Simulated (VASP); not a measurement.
Level of theory: rev-vdW-DF2, VASP's PBE PAW potentials (set 64) (plane waves; VASP).

The input files of a VASP run:

**POSCAR**
```
NbC
1
    0.0000000000     2.2358585826     2.2358585826
    2.2358585826    -0.0000000000     2.2358585826
    2.2358585826     2.2358585826     0.0000000000
Nb C
1 1
Direct
  0.0000000000   0.0000000000   0.0000000000
  0.5000000000   0.5000000000   0.5000000000
```

KPOINTS:
```
k-points along high-symmetry lines
15
Line-mode
Reciprocal
  0.000000   0.000000   0.000000 ! GAMMA
  0.500000   0.000000   0.500000 ! X

  0.500000   0.000000   0.500000 ! X
  0.625000   0.250000   0.625000 ! U

  0.375000   0.375000   0.750000 ! K
  0.000000   0.000000   0.000000 ! GAMMA

  0.000000   0.000000   0.000000 ! GAMMA
  0.500000   0.500000   0.500000 ! L

  0.500000   0.500000   0.500000 ! L
  0.500000   0.250000   0.750000 ! W

  0.500000   0.250000   0.750000 ! W
  0.500000   0.000000   0.500000 ! X
```

**INCAR**
```
! general
SYSTEM  =NbC
PREC    =Accurate
ENCUT   =520   ! plane-wave cut-off (eV)
LREAL   =F
LASPH   =T   ! aspherical one-centre terms
ICHARG  =11

! electronic loop
EDIFF   =1E-7   ! SCF stop (eV)
NELM    =100
ALGO    =Normal   ! blocked Davidson
LMAXMIX =4   ! l cut-off of mixed one-centre charges

! smearing
ISMEAR  =0   ! Gaussian
SIGMA   =0.05   ! width (eV)

! functional
GGA     =MK
LUSE_VDW=T
AGGAC   =0.0
PARAM1  =0.1234568
PARAM2  =0.7114
ZAB_VDW =-1.8867

! output
LWAVE   =F
LCHARG  =F
LORBIT  =11
```

POTCAR, in this order: Nb_sv C (PBE.64 set). Program: vasp_std. Read from the step before: CHGCAR.

Output of the run:

### OUTCAR
```
 ion  position               nearest neighbor table
   1  0.000  0.000  0.000-   2 2.24   2 2.24   2 2.24   2 2.24   2 2.24   2 2.24
   2  0.500  0.500  0.500-   1 2.24   1 2.24   1 2.24   1 2.24   1 2.24   1 2.24
  LATTYP: Found a face centered cubic cell.
 ALAT       =     4.4717171652
 Subroutine PRICEL returns:
 Original cell was already a primitive cell.
 Subroutine GETGRP returns: Found 48 space group operations
The static configuration has the point symmetry O_h .
The dynamic configuration has the point symmetry O_h .
 Subroutine INISYM returns: Found 48 space group operations
   k-points           NKPTS =     90   k-points in BZ     NKDIM =     90   number of bands    NBANDS=     12
   number of dos      NEDOS =    301   number of ions     NIONS =      2
   total plane-waves  NPLWV =  13824
   dimension x,y,z NGX =    24 NGY =   24 NGZ =   24
   dimension x,y,z NGXF=    48 NGYF=   48 NGZF=   48
   ions per type =               1   1
   PREC   = accura    normal or accurate (medium, high low for compatibility)
   ISTART =      0    job   : 0-new  1-cont  2-samecut
   ICHARG =     11    charge: 1-file 2-atom 10-const
   ISPIN  =      1    spin polarized calculation?
   LNONCOLLINEAR =      F non collinear calculations
   LSORBIT =      F    spin-orbit coupling
   INIWAV =      1    electr: 0-lowe 1-rand  2-diag
   ENCUT  =  520.0 eV  38.22 Ry    6.18 a.u.   5.88  5.88  5.88*2*pi/ulx,y,z
...
```

### OSZICAR
```
       N       E                     dE             d eps       ncg     rms          rms(c)
DAV:   1     0.154748346207E+03    0.15475E+03   -0.94784E+03  2160   0.143E+03
DAV:   2    -0.617350666589E+01   -0.16092E+03   -0.15487E+03  2480   0.497E+02
DAV:   3    -0.139838545235E+02   -0.78103E+01   -0.73591E+01  3096   0.882E+01
DAV:   4    -0.145380723945E+02   -0.55422E+00   -0.54957E+00  3444   0.219E+01
DAV:   5    -0.145579840682E+02   -0.19912E-01   -0.19796E-01  3144   0.326E+00
DAV:   6    -0.145587406894E+02   -0.75662E-03   -0.73317E-03  3372   0.484E-01
DAV:   7    -0.145587738681E+02   -0.33179E-04   -0.33016E-04  3064   0.591E-02
DAV:   8    -0.145587779061E+02   -0.40380E-05   -0.40304E-05  2728   0.946E-03
DAV:   9    -0.145587781412E+02   -0.23519E-06   -0.23519E-06  2040   0.228E-03
DAV:  10    -0.145587781804E+02   -0.39126E-07   -0.38879E-07  1916   0.878E-04
   1 F= -.14558778E+02 E0= -.14558171E+02  d E =-.121423E-02
```

**OUTCAR**
```
 val. band max:       11.8957852683   @ k =   0.5000   0.1071   0.6071

 cond. band min:      11.9127957647   @ k =   0.0357   0.0357   0.0357



 k-point     1 :       0.0000    0.0000    0.0000
  band No.  band energies     occupation
      1     -43.2562      2.00000
      2     -18.9838      2.00000
      3     -18.9838      2.00000
      4     -18.9838      2.00000
      5      -0.9044      2.00000
      6      11.1647      2.00000
      7      11.1647      2.00000
      8      11.1647      2.00000
      9      12.2508      0.00000
     10      12.2508      0.00000
     11      12.2508      0.00000
     12      12.8391      0.00000

 k-point     2 :       0.0357    0.0000    0.0357
  band No.  band energies     occupation
      1     -43.2545      2.00000
      2     -18.9942      2.00000
      3     -18.9875      2.00000
      4     -18.9875      2.00000
      5      -0.8613      2.00000
      6      11.0545      2.00000
      7      11.0545      2.00000
      8      11.1125      2.00000
      9      11.4615      2.00000
     10      12.4195      0.00000
     11      12.4195      0.00000
     12      12.8564      0.00000

 k-point     3 :       0.0714    0.0000    0.0714
  band No.  band energies     occupation
      1     -43.2493      2.00000
      2     -19.0248      2.00000
      3     -18.9981      2.00000
      4     -18.9981      2.00000
      5      -0.7350      2.00000
      6      10.4769      2.00000
      7      10.8406      2.00000
      8      10.8406      2.00000
      9      10.9630      2.00000
     10      12.8061      0.00000
     11      12.8061      0.00000
     12      12.9078      0.00000

 k-point     4 :       0.1071    0.0000    0.1071
  band No.  band energies     occupation
      1     -43.2409      2.00000
      2     -19.0733      2.00000
      3     -19.0152      2.00000
      4     -19.0152      2.00000
      5      -0.5359      2.00000
      6       9.5499      2.00000
      7      10.6371      2.00000
...
```

The density is held fixed in this step, so its total energy and stress have no physical meaning.

The compound is NbC in the rock salt structure. It was relaxed first. The electron count is odd and the run is not spin-polarised, which forces a metal.
